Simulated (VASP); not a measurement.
Consider the following.

```
CELL_PARAMETERS angstrom
      0.00000     2.82848     2.82848
      2.82848     0.00000     2.82848
      2.82848     2.82848     0.00000
ATOMIC_POSITIONS crystal
  Li 0.25000 0.25000 0.25000
  Li 0.75000 0.75000 0.75000
  S  0.00000 0.00000 0.00000
```

Calculation: PBEsol GGA, VASP's PBE PAW potentials (set 64) (plane waves; VASP 6.6.1). Run with 520 eV cut-off, 8×8×8 Γ-centred mesh, Gaussian smearing of 0.010 eV, potentials Li_sv S.

Question: The job: Li2S (antifluorite), 3 atoms, PBEsol, DFPT for ε, Born charges and Γ modes, 520 eV, 8×8×8 Γ-centred mesh. Roughly how much core time does it take on a busy server core?

Answer: About 4 core-minutes (one run on a shared machine, a rough figure). It had 29 irreducible k-points, 10 bands, up to 1243 plane waves and 238 electronic steps.

The compound is Li2S in the antifluorite structure. It was relaxed first.
